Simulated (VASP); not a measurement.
Here is the system:

```yaml
crystal:
  lattice:
    - [4.20384, 0.00000, 0.00000]
    - [-2.10192, 3.64063, 0.00000]
    - [0.00000, 0.00000, 6.90071]
  atoms:
    - { symbol: In, position: [0.66667, 0.33333, 0.50006] }
    - { symbol: In, position: [0.33333, 0.66667, 0.00006] }
    - { symbol: P, position: [0.66667, 0.33333, 0.87494] }
    - { symbol: P, position: [0.33333, 0.66667, 0.37494] }
```

Computed with PBE GGA, VASP's PBE PAW potentials (set 64) (plane waves; VASP). Run with 400 eV cut-off, 4×4×4 Γ-centred mesh, Gaussian smearing of 0.050 eV, potentials In_d P.

Question: What does the run give for the energy per atom (σ→0)?

Answer: 
The energy per atom (σ→0) is -4.172 eV/atom.

Total energies compare only between runs with the same potentials, cut-off and functional.

The structure comes from a computed database's InP entry (P6_3mc); how it stands against other phases isn't given here. It was relaxed first. The k-mesh is coarse (spacing up to 0.43 per Å, 2π included), so the numbers may not be converged in it.
